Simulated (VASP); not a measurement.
O vacancy in a 72-atom supercell of SnO2 (space group P4_2/mnm). The numbers are results of HSE06 screened hybrid, VASP's PBE PAW potentials (set 64) (plane waves; VASP), not measurements. Numerical set-up: PREC = Normal, LREAL = Auto, EDIFF = 1E-5, 400 eV cut-off, 1×1×1 Γ-centred mesh, Gaussian smearing of 0.050 eV, potentials Sn O.

The supercell is sampled at Γ alone, which is coarse: total energies, pressure and levels can be off, energies of defects by several tenths of an eV. Unless said otherwise, spin-orbit coupling is left out, though it shifts the bands of the heavy elements here.

The cell is small, and no image-charge or alignment corrections are applied, so charged states are rough. Cells without a magnetic element ran without spin where the electron count is even or the host is a metal, so triplet states are missed. The geometries are those relaxed with PBE.

```csv
charge q,"E(defect, q) − E(host) (eV)"
+2,1.576
+1,5.753
0,9.924
-1,15.701
```

In the host supercell the valence-band maximum lies at 2.340 eV and the gap is 2.36 eV.

With the elements' solids or diatomic molecules as reservoirs (μ(O) = -7.001 eV), the formation energy of the neutral defect is E_f = 9.924 + (-7.001) = 2.92 eV.

Which of these charge states are stable as the Fermi level moves from the valence to the conduction band, and where are the transition levels above the valence-band maximum?

With E_f(q) = E(q) − E(host) + q(E_VBM + E_F) + const, the lowest state runs +2 → 0, with ε(+2/0) = 1.83 eV. At this crossing +1 lies only a few meV higher, far less than the missing charge corrections, so these numbers don't settle whether +1 has a stable range of its own.

Runs of the series that failed, ran out of time, didn't relax or are held back are left out.

The cell's shape comes from a PBE relaxation. The +1 and -1 cells ran spin-polarised with one unpaired electron, the +2 and neutral cells without spin.
